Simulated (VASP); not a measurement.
MnS (rock salt, AFM-II order): the band gap from VASP (plane waves, PAW) at several levels of theory. Gaps are without spin-orbit coupling. Each level names its cell: its own relaxed one, PBE's, or the starting one. A gap is the smallest over the k-mesh and a band path; hybrids may have named points in place of the path, and GW has the mesh alone. mBJ is a potential without an energy functional, so only the levels count.

```tsv
level	band gap (eV)
LDA (own cell)	0 (metallic)
PBE (own cell)	0.71
PBEsol (own cell)	0.34
PBE-D4 (own cell)	0.50
rev-vdW-DF2 (own cell)	0.43
mBJ (TB09) (PBE cell)	1.83
```

The cell of the LDA (own cell) run:

```
CELL_PARAMETERS angstrom
      4.90891     2.44976     2.44976
      2.44976     4.90891     2.44976
      2.44976     2.44976     4.90891
ATOMIC_POSITIONS crystal
  Mn 0.00000 0.00000 0.00000
  Mn 0.50000 0.50000 0.50000
  S  0.25000 0.25000 0.25000
  S  0.75000 0.75000 0.75000
```
Starting moments (μB, in the order of the record's atoms Mn Mn S S): 3.7 -3.7 0.0 0.0.

Only levels that ran to the end are used. Left out are those held back, those with too coarse a band path, GW runs whose mesh misses a band edge, hybrids' fits of cells that aren't cubic and levels without matching references; a question may draw on a part of the rest.

The compound is MnS in the rock salt, AFM-II order structure.
